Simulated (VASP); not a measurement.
```xyz
1
Lattice="0.0000 1.9450 1.9450 1.9450 0.0000 1.9450 1.9450 1.9450 0.0000" Properties=species:S:1:pos:R:3 pbc="T T T"
Pd     0.0000     0.0000     0.0000
```

All values below come from r2SCAN meta-GGA, VASP's PBE PAW potentials (set 64) (plane waves; VASP). Numerical set-up: 480 eV cut-off, 14×14×14 Γ-centred mesh, first-order Methfessel-Paxton smearing of 0.10 eV, potentials Pd.

Question: The ions, cell shape and volume are relaxed. Give the cell that the relaxation ends in.

Answer: 
```xyz
1
Lattice="0.0000 1.9574 1.9574 1.9574 0.0000 1.9574 1.9574 1.9574 0.0000" Properties=species:S:1:pos:R:3 pbc="T T T"
Pd     0.0000     0.0000     0.0000
```
Space group Fm-3m (225), at a tolerance of 0.03 Å.

Question: How do energy and volume change from the first to the last step?

Answer: The energy (σ→0) changes by -3.2 meV/atom and the volume by +1.9 %, in 3 ionic steps.

```csv
step,E(σ→0) (eV),max force (eV/Å),pressure (GPa),volume (Å³)
1,-22.9321,0.000,3.70,14.72
2,-22.9279,0.000,-5.06,15.45
3,-22.9353,0.000,0.00,15.00
```

The compound is Pd in the fcc structure. This run relaxes it. Symmetry was kept, so distortions that lower it aren't found.
